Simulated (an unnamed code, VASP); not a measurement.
**Cross-check of TiC (TiC strained to the junction's net) between VASP and the unnamed code**

Wanted: the spread between two codes on one cell, functional and k mesh. The cell is generated by rule, not measured, and may not be a known phase. The structure shown is the end of the unnamed-code relaxation below.

Calculated with the unnamed code; plane waves, with VASP 6.6.1 beside it; PBE.

## (1) Starting point

It takes space group R-3m (No. 166, trigonal). The conventional cell has a = 3.104 Å, b = 3.104 Å, c = 7.448 Å, α = 90.00°, β = 90.00°, γ = 120.00°. Ti has 6 C at 2.18 Å nearest. C has 6 Ti at 2.18 Å nearest. Farther neighbours are not listed.

## (2) the unnamed code: relaxation, PBE

The unnamed code runs on its default PAW (the set named soft_2) files.

This run makes the geometry at which the two programs are then compared.

input.yaml

```yaml
crystal:
  lattice:
    - [3.104, 0.0, 0.0]
    - [-1.552, 2.6881428533, 0.0]
    - [0.0, 0.0, 7.4273746814]
  atoms:
    - { symbol: Ti, position: [0.0, 0.0, 0.0] }
    - { symbol: C, position: [0.3333333333, 0.6666666667, 0.1666666667] }
    - { symbol: Ti, position: [0.6666666667, 0.3333333333, 0.3333333333] }
    - { symbol: C, position: [0.0, 0.0, 0.5] }
    - { symbol: Ti, position: [0.3333333333, 0.6666666667, 0.6666666667] }
    - { symbol: C, position: [0.6666666667, 0.3333333333, 0.8333333333] }
kpoints:
  mp_grid: { grid: [12, 12, 4] }
scf:
  occupations: { method: fermi_dirac, width: 0.1 }
  max_iter: 150
hamiltonian:
  xc: pbe
relax:
  f_tol: 0.01
  max_steps: 40
  cell: { fix: [a, b, angles] }
```

Run with:

```console
> dft run input.yaml --threads 4 --pin off --max-ram 16384MiB --backend cpu --events-out ev --progress --plain --runs-dir out
```

Numbers of over 12 decimals in the logs are rounded to 6 here.

What it wrote:

```text
Engine: dft, aarch64-unknown-linux-gnu
Pseudopotentials: kind: paw
Pseudopotential: Ti, paw, valence charge 12, recommended cutoff 420 eV (normal), Ti.paw
Pseudopotential: C, paw, valence charge 4, recommended cutoff 420 eV (normal), C.paw
Functional definition: PBE
  parameter kappa = 0.804
  parameter beta = 0.066725
  exchange = pbe_x(kappa = kappa, mu = beta*pi^2/3)
  correlation = pbe_c(beta = beta)
Crystal: 6 atoms, lattice volume = 61.974 Å³
Basis set: ecut = 420 eV, 1213 PW (Γ), exchange–correlation on 48×48×100 points (8 copies of the dense FFT grid, shifted against one another)
Bands: 30, of which v1, the nominal top of the filled ones, is band 24 counted from 1 (23 counted from 0)
Symmetry: 36 space group operations
Space group: R-3m (ITA 166), of the structure as read, at distance tolerance 4.0e-5 Å
k-points: 69 of 576
Non-local potential: Ti, projectors of the file, l = 0: 3, l = 1: 2, l = 2: 3, l = 3: 1
Non-local potential: C, projectors of the file, l = 0: 2, l = 1: 2, l = 2: 1
PAW form: soft (Blöchl's): semilocal exchange-correlation on the pseudo side does not see the compensation charge
PAW one-centre angular grid: Ti, 590 points (default); XC on 64 Gauss nodes
PAW one-centre angular grid: C, 110 points (default); XC on 64 Gauss nodes
Initial density: superposition of atomic densities (neutral atoms: chi_scale 0, normalization atom), corrected by the library's trained network
Initial wavefunctions: pseudopotential atomic-orbital guess
Functional: x = pbe(κ = 0.804, μ = 0.219515), c = pbe(β = 0.066725)
SCF iter   1: F=—  HF=-8256.797784 eV  |F-HF|=—  |Δ(HF+E_count)|=         —  Δρ=3.70e-3  dr2=5.70e-3  ethr=1.77e-3  ⟨swp⟩=4.0  Hψ=7777  notcnv=0
preconditioner: auto → Kerker (q_TF=auto, 2.615 Å⁻¹)  [metal: Δε(μ)=0.023 eV  Ē_g=6.674 eV  σ=0.100 eV  W_gap=0.06  n_scr=24 (ndim 8)  ℏωp=23.1 eV  f_vac=0.000  D(μ)=0.92/eV (n_scr^D=2)]
SCF iter   2: F=—  HF=-8256.796662 eV  |F-HF|=—  |Δ(HF+E_count)|=   1.12e-3  Δρ=1.78e-3  dr2=8.78e-4  ethr=1.19e-5  ⟨swp⟩=2.2  Hψ=3186  notcnv=0
SCF iter   3: F=—  HF=-8256.796704 eV  |F-HF|=—  |Δ(HF+E_count)|=   4.21e-5  Δρ=9.91e-4  dr2=2.87e-4  ethr=1.83e-6  ⟨swp⟩=2.1  Hψ=2469  notcnv=0
SCF iter   4: F=—  HF=-8256.796715 eV  |F-HF|=—  |Δ(HF+E_count)|=   1.10e-5  Δρ=1.25e-4  dr2=7.76e-6  ethr=5.98e-7  ⟨swp⟩=2.4  Hψ=2685  notcnv=0
SCF iter   5: F=—  HF=-8256.796695 eV  |F-HF|=—  |Δ(HF+E_count)|=   2.03e-5  Δρ=2.40e-5  dr2=1.97e-7  ethr=1.62e-8  ⟨swp⟩=2.0  Hψ=2897  notcnv=0
SCF iter   6: F=-8256.796695 eV  HF=-8256.796695 eV  |F-HF|=1.95e-9  |Δ(HF+E_count)|=   3.11e-9  Δρ=7.54e-6  dr2=2.30e-8  ethr=2.08e-10  ⟨swp⟩=4.0  Hψ=6143  notcnv=0
SCF 1 converged in 6 iterations: F = -8256.796695 eV  dr2 = 2.30e-8
  greatest PAW one-centre occupation: 0.999 electrons in one spin orbital (limit 2), on the Ti atom at site 4 (counted from 0), in its partial waves of l = 0
relax step   1: F+E_penalty+E_count = -8256.79669459 eV  Δ(F+E_penalty+E_count) = +0.000e0 eV  max|allowed force component| = 1.362e-25 eV/Å  Δτ_max = 0.0000 Å  P = -3.761 GPa  Ω = 61.974 Å³  fix = [a, b, alpha, beta, gamma]  reactions: a -6.275, b -6.275 GPa  (6 SCF iters, dr2 threshold 1.00e-7 eV, accepted)
[...]
relax step   2: F+E_penalty+E_count = -8256.79694581 eV  Δ(F+E_penalty+E_count) = -2.512e-4 eV  max|allowed force component| = 2.177e-25 eV/Å  Δτ_max = 0.0000 Å  P = -4.624 GPa  Ω = 62.201 Å³  energy of the carried Pulay correction = -3.719e-4 eV  fix = [a, b, alpha, beta, gamma]  reactions: a -6.744, b -6.744 GPa  (4 SCF iters, dr2 threshold 6.00e-7 eV, accepted)
[...]
relax step   3: F+E_penalty+E_count = -8256.79709629 eV  Δ(F+E_penalty+E_count) = -1.505e-4 eV  max|allowed force component| = 6.064e-26 eV/Å  Δτ_max = 0.0000 Å  P = -4.426 GPa  Ω = 62.148 Å³  energy of the carried Pulay correction = -2.855e-4 eV  fix = [a, b, alpha, beta, gamma]  reactions: a -6.637, b -6.637 GPa  (3 SCF iters, dr2 threshold 3.68e-7 eV, accepted)
[...]
relax step   4: F+E_penalty+E_count = -8256.79738778 eV  Δ(F+E_penalty+E_count) = -2.915e-4 eV  max|allowed force component| = 2.971e-26 eV/Å  Δτ_max = 0.0000 Å  P = -4.420 GPa  Ω = 62.148 Å³  fix = [a, b, alpha, beta, gamma]  reactions: a -6.634, b -6.634 GPa  stress off target by 8.68e-3 GPa on what of the cell is left free  SCF on the basis re-selected at this cell (its energy is not comparable with the rows above)  (5 SCF iters)
basis re-selected at this cell: Δ(F+E_penalty+E_count) = -2.915e-4 eV, ΔP = +0.006 GPa vs the last step (what re-selecting the basis moved, of the pressure what is left beyond the Pulay correction that the steps carried, after the strain that the cell walked since its last selection, with what the two solves' SCF thresholds leave and, on support functions, any second-order correction that the steps lacked; it is no m [...]
SCF converged after 5 iterations
Free energy (F): -8256.797388 eV
Harris-Foulkes:  -8256.797388 eV  (|F-HF|=1.55e-10)
Internal energy: -8256.766667 eV  (E = F + TS)
E sigma→0 (E₀):  -8256.782027 eV
Entropy (-TS):   -0.030721 eV (-5.120 meV/atom)
Fermi energy:    14.385705 eV
--- Per-component energies (eV) ---
  E_band       = -348.893960
  E_kinetic    = 1083.401832
  E_local      = -2361.236986  (includes V_loc(G=0)·N_el)
  E_nonlocal   = 95.654087
  E_hartree    = 954.624049
  E_xc         = -441.194913
  E_vxc        = -550.869620  (∫ρ·V_xc dr)
  E_paw        = -3435.311905  (= ΣΔE_a)
  E_vpaw       = -525.091986  (= ΣTr[D̂ρ^β])
  E_aug_tail   = 0.000479  (compensation charges beyond the density's cutoff)
  E_ewald      = -4152.703309
  E_smearing   = -0.030721  (= −TS)
  E_closure    = -0.000000  (closes the sum)
  Σ components = -8256.797388   (vs F -8256.797388, Δ=0.00e0)
--- Forces (eV/Å), atoms counted from 1 ---
  atom   1  Ti    -0.00000000     0.00000000     0.00000000
  atom   2  C      0.00000000    -0.00000000     0.00000000
  atom   3  Ti     0.00000000    -0.00000000    -0.00000000
  atom   4  C      0.00000000    -0.00000000     0.00000000
  atom   5  Ti     0.00000000     0.00000000     0.00000000
  atom   6  C      0.00000000    -0.00000000    -0.00000000
  max |Σ_I F_I| component: 8.11e-26 eV/Å
--- Stress (GPa, compression-positive) ---
       -6.633890      -0.000000      -0.000000
       -0.000000      -6.633890      -0.000000
        0.000000       0.000000       0.008675
  P = ⅓ Tr σ = -4.4197 GPa (-44.197 kbar)
--- Relaxed structure (3 steps of the walk, 3 accepted, 1 SCFs on fresh bases) ---
  F+E_penalty+E_count = -8256.79738778 eV   max|allowed force component| = 2.971e-26 eV/Å   (the final SCF, on the basis selected at the relaxed cell)
  cell:  # Å, volume = 62.1485 Å³
    - [3.104000, 0, 0]
    - [-1.552000, 2.688143, 0]
    - [0, 0, 7.448288]
  atoms:
    - { symbol: Ti, position: [0, 0, 0] }
    - { symbol: C, position: [0.333333, 0.666667, 0.166667] }
    - { symbol: Ti, position: [0.666667, 0.333333, 0.333333] }
    - { symbol: C, position: [0, 0, 0.500000] }
    - { symbol: Ti, position: [0.333333, 0.666667, 0.666667] }
    - { symbol: C, position: [0.666667, 0.333333, 0.833333] }
```

Elapsed: 5 s, on 4 threads of Arm Neoverse V2, shared host; peak memory 0.43 GiB.

## (3) VASP: single point, PBE

The same cell, functional, mesh and smearing now go to VASP, with its own data sets.

Lines of VASP's logs that name or quote its potential files are left out.

INCAR

```
SYSTEM = TiC
PREC = Accurate
ENCUT = 600
EDIFF = 1E-06
NELM = 120
ISMEAR = -1
SIGMA = 0.1
LREAL = .FALSE.
ALGO = Normal
GGA = PE
NBANDS = 30
LASPH = .TRUE.
LORBIT = 11
LWAVE = .FALSE.
LCHARG = .FALSE.
ISIF = 2
GGA_COMPAT = .FALSE.
KPAR = 2
```

POSCAR

```
TiC
1.0
    3.1040000000      0.0000000000      0.0000000000
   -1.5520000000      2.6881428533      0.0000000000
    0.0000000000      0.0000000000      7.4482884445
Ti C
3 3
Direct
    0.0000000000      0.0000000000      0.0000000000
    0.6666666667      0.3333333333      0.3333333333
    0.3333333333      0.6666666667      0.6666666667
    0.3333333333      0.6666666667      0.1666666667
    0.0000000000      0.0000000000      0.5000000000
    0.6666666667      0.3333333333      0.8333333333
```

KPOINTS

```
Automatic mesh
0
Gamma
12 12 4
0 0 0
```

Potentials, in the order of the species: Ti_sv and C (PBE family, release 64).

Run with:

```console
> mpirun -np 2 vasp_std
```

What it wrote:

```text
[banner, memory and clock lines left out]
running    2 mpi-ranks, on    1 nodes
 distrk:  each k-point on    1 cores,    2 groups
 distr:  one band on    1 cores,    1 groups

 POSCAR found type information on POSCAR TiC
 POSCAR found :  2 types and       6 ions
 LDA part: xc-table for (Slater+PW92), standard interpolation
 POSCAR, INCAR and KPOINTS ok, starting setup
 FFT: planning ... GRIDC
 FFT: planning ... GRID_SOFT
 FFT: planning ... GRID
 WAVECAR not read
 entering main loop
       N       E                     dE             d eps       ncg     rms          rms(c)
DAV:   1     0.628956106001E+03    0.62896E+03   -0.25892E+04  4140   0.215E+03
DAV:   2     0.248131337561E+02   -0.60414E+03   -0.58649E+03  4158   0.603E+02
DAV:   3    -0.664128192340E+02   -0.91226E+02   -0.87699E+02  7126   0.188E+02
DAV:   4    -0.727900099652E+02   -0.63772E+01   -0.63560E+01  6032   0.482E+01
DAV:   5    -0.730831652528E+02   -0.29316E+00   -0.29302E+00  6214   0.944E+00    0.310E+01
DAV:   6    -0.578447103523E+02    0.15238E+02   -0.14856E+02  5836   0.844E+01    0.117E+01
DAV:   7    -0.561639562596E+02    0.16808E+01   -0.23037E+01  5722   0.321E+01    0.702E+00
DAV:   8    -0.561255166867E+02    0.38440E-01   -0.18788E+00  5684   0.112E+01    0.164E+00
DAV:   9    -0.561080726008E+02    0.17444E-01   -0.28996E-01  6060   0.433E+00    0.854E-01
DAV:  10    -0.561172263105E+02   -0.91537E-02   -0.64785E-02  5590   0.256E+00    0.683E-01
DAV:  11    -0.561136275928E+02    0.35987E-02   -0.25462E-02  5540   0.152E+00    0.559E-02
DAV:  12    -0.561136965151E+02   -0.68922E-04   -0.12442E-03  6190   0.229E-01    0.689E-02
DAV:  13    -0.561136513485E+02    0.45167E-04   -0.21582E-04  5892   0.108E-01    0.201E-02
DAV:  14    -0.561136515946E+02   -0.24607E-06   -0.16905E-05  5334   0.312E-02    0.105E-02
DAV:  15    -0.561136500776E+02    0.15170E-05   -0.74218E-06  4954   0.184E-02    0.556E-03
DAV:  16    -0.561136501323E+02   -0.54625E-07   -0.17013E-06  3298   0.121E-02
   1 F= -.56113650E+02 E0= -.56098231E+02  d E =-.308392E-01
```

Parts of OUTCAR (step 3):

```text
ion  position               nearest neighbor table
   1  0.000  0.000  0.000-   4 2.18   6 2.18   4 2.18   6 2.18   6 2.18   4 2.18
   2  0.667  0.333  0.333-   4 2.18   4 2.18   5 2.18   4 2.18   5 2.18   5 2.18
   3  0.333  0.667  0.667-   6 2.18   6 2.18   5 2.18   6 2.18   5 2.18   5 2.18
   4  0.333  0.667  0.167-   2 2.18   2 2.18   1 2.18   2 2.18   1 2.18   1 2.18
   5  0.000  0.000  0.500-   2 2.18   3 2.18   3 2.18   2 2.18   2 2.18   3 2.18
   6  0.667  0.333  0.833-   3 2.18   3 2.18   1 2.18   3 2.18   1 2.18   1 2.18

  LATTYP: Found a hexagonal cell.
 ALAT       =     3.1040000000
 C/A-ratio  =     2.3995774628

 Subroutine GETGRP returns: Found 12 space group operations
 (whereof 12 operations were pure point group operations)

The static configuration has the point symmetry D_3d.

 Found     69 irreducible k-points:

   k-points           NKPTS =     69   k-points in BZ     NKDIM =     69   number of bands    NBANDS=     30

   dimension x,y,z NGX =    28 NGY =   28 NGZ =   60
   dimension x,y,z NGXF=    56 NGYF=   56 NGZF=  120

   ENCUT  =  600.0 eV  44.10 Ry    6.64 a.u.   6.20  6.20 14.88*2*pi/ulx,y,z

   NELECT =      48.0000    total number of electrons

 k-points in reciprocal lattice and weights: Automatic mesh
   0.00000000  0.00000000  0.00000000       0.002
   0.08333333 -0.00000000  0.00000000       0.010
   0.16666667 -0.00000000  0.00000000       0.010
   0.25000000 -0.00000000  0.00000000       0.010
   0.33333333 -0.00000000  0.00000000       0.010
   0.41666667 -0.00000000  0.00000000       0.010
   0.50000000 -0.00000000  0.00000000       0.005
   0.08333333  0.08333333  0.00000000       0.010
   0.16666667  0.08333333  0.00000000       0.021
[...]
0.33333333  0.25000000  0.50000000       0.021
   0.33333333  0.33333333  0.50000000       0.003

 average (electrostatic) potential at core
       1 -71.4805       2 -71.4805       3 -71.4805       4 -44.6656       5 -44.6656
       6 -44.6656

 E-fermi :   9.2071

 k-point     1 :       0.0000    0.0000    0.0000
  band No.  band energies     occupation
    ...
     17       5.1917      2.00000
     18       6.7798      2.00000
     19       6.7798      2.00000
     20       6.7798      2.00000
     21       6.7798      2.00000
     22       9.8043      0.00508
     23       9.8043      0.00508
     24       9.9955      0.00075
     25      10.7817      0.00000
     26      10.7817      0.00000
    ...

 k-point     2 :       0.0833   -0.0000    0.0000
  band No.  band energies     occupation
    ...
     18       6.6673      2.00000
     19       6.6697      2.00000
     20       6.8815      2.00000
     21       6.9948      2.00000
     22       9.2060      1.00548
     23       9.4329      0.18929
     24       9.5077      0.09429
     25      10.0711      0.00035
     26      10.4356      0.00001
     27      11.0150      0.00000
    ...

 k-point     3 :       0.1667   -0.0000    0.0000
  band No.  band energies     occupation
    ...
     20       6.7710      2.00000
     21       7.3375      2.00000
     22       7.9520      1.99999
     23       8.5411      1.99744
     24       8.6815      1.98962
     25      10.1880      0.00011
     26      10.4587      0.00001
     27      10.6554      0.00000
     28      11.1332      0.00000
     29      11.6722      0.00000
    ...

  Total       -2.5168180     -2.5168180      0.0491659      0.0000000      0.0000000      0.0000000
  in kB      -64.8831393    -64.8831393      1.2674874      0.0000000      0.0000000      0.0000000
  external PRESSURE =     -42.8329304 kB  Pullay stress =       0.0000000 kB

  energy-cutoff  :      600.00
  volume of cell :       62.15
      direct lattice vectors                 reciprocal lattice vectors
     3.104000000  0.000000000  0.000000000     0.322164948  0.186002020  0.000000000
    -1.552000000  2.688142853  0.000000000     0.000000000  0.372004039  0.000000000
     0.000000000  0.000000000  7.448288445     0.000000000  0.000000000  0.134259032

 POSITION                                       TOTAL-FORCE (eV/Angst)
 -----------------------------------------------------------------------------------
      0.00000      0.00000      0.00000        -0.000000     -0.000000      0.000000
      1.55200      0.89605      2.48276         0.000000      0.000000     -0.000000
     -0.00000      1.79210      4.96553         0.000000     -0.000000      0.000000
     -0.00000      1.79210      1.24138        -0.000000     -0.000000      0.000000
      0.00000      0.00000      3.72414        -0.000000     -0.000000      0.000000
      1.55200      0.89605      6.20691         0.000000     -0.000000      0.000000
 -----------------------------------------------------------------------------------
    total drift:                               -0.000000      0.000000      0.000000

  FREE ENERGIE OF THE ION-ELECTRON SYSTEM (eV)
  ---------------------------------------------------
  free  energy   TOTEN  =       -56.1136501323 eV

  energy  without entropy=      -56.0828108951  energy(sigma->0) =      -56.09823051

 total charge
# of ion       s       p       d       tot
------------------------------------------
    1        2.194   6.236   1.929  10.360
    2        2.194   6.236   1.929  10.360
    3        2.194   6.236   1.929  10.360
    4        0.892   1.493   0.000   2.385
    5        0.892   1.493   0.000   2.385
    6        0.892   1.493   0.000   2.385
--------------------------------------------------
tot          9.260  23.188   5.788  38.236

[... 3 further parts left out ...]
```

The run ends at a pressure of -4.28 GPa.

## (4) Differences

Known differences besides the potentials themselves: the cutoff is 420 eV in the unnamed code and 600 eV in VASP; the unnamed code's pressure holds a Pulay correction, VASP's none. Total energies have different zeros and are not compared.

Compared:

```
      quantity  unnamed  VASP  difference
pressure (GPa)   -4.42  -4.28       -0.14
```

## (5) Summary of results

* difference in pressure (single point, PBE): -0.14 GPa

In words: The difference in pressure is -0.14 GPa (single point, PBE), within the 1 GPa picked in this series as the mark of a large difference. Such differences can come from data sets, numerical settings and the points named under the comparisons, not from the functional's error against experiment.

[Lines on the potential files, build, host, timing and source positions are cut from VASP's logs without a mark.]

[Logs are printed without paths, hosts, clocks, repeated set-up lines and the standing remarks that a program may print on its own settings, such as how far it seeks lower states.]

[Hosts, paths, dates, database ids (printed as entryN), source tags and the programs' standing remarks are cut or masked in the printed files.]

[VASP runs that did not converge can be left out without a line of their own.]
